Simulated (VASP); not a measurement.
OSZICAR of a VASP run on Be$_{2}$C (antifluorite):

**OSZICAR**
```
       N       E                     dE             d eps       ncg     rms          rms(c)
DAV:   1     0.716331741522E+01    0.71633E+01   -0.44609E+03  1520   0.103E+03
DAV:   2    -0.189492927910E+02   -0.26113E+02   -0.24573E+02  2368   0.140E+02
DAV:   3    -0.193699904497E+02   -0.42070E+00   -0.42070E+00  1808   0.187E+01
DAV:   4    -0.193723875016E+02   -0.23971E-02   -0.23971E-02  2568   0.149E+00
DAV:   5    -0.193723883220E+02   -0.82042E-06   -0.82042E-06  1864   0.213E-02    0.533E+00
DAV:   6    -0.183605505956E+02    0.10118E+01   -0.40073E+00  1712   0.112E+01    0.218E+00
DAV:   7    -0.183000548262E+02    0.60496E-01   -0.16074E-01  2328   0.308E+00    0.125E+00
DAV:   8    -0.182863101552E+02    0.13745E-01   -0.14143E-02  1768   0.131E+00    0.131E-01
DAV:   9    -0.182863122325E+02   -0.20773E-05   -0.34193E-04  2464   0.191E-01    0.890E-02
DAV:  10    -0.182863137367E+02   -0.15042E-05   -0.86355E-05  1896   0.709E-02    0.121E-02
DAV:  11    -0.182863139820E+02   -0.24529E-06   -0.73229E-06  1992   0.227E-02    0.713E-03
DAV:  12    -0.182863143224E+02   -0.34041E-06   -0.42893E-07  1976   0.619E-03    0.710E-04
DAV:  13    -0.182863143567E+02   -0.34337E-07   -0.22944E-08  1008   0.155E-03
   1 F= -.18286314E+02 E0= -.18286314E+02  d E =-.233060E-11
```

**Question.** Which electronic solver shows in the log?

**Answer.** It is blocked Davidson (ALGO = Normal, or the opening steps of other solvers). The INCAR had ALGO = Normal.

**Question.** Can the final energy be trusted as converged?

**Answer.** The calculation finished and met its thresholds. It stopped with EDIFF = 1E-7, NELM = 100 (PBEsol GGA, plane waves, VASP's PBE PAW potentials (set 64)).

The compound is Be2C in the antifluorite structure. This cell was strained or had an atom moved on purpose.
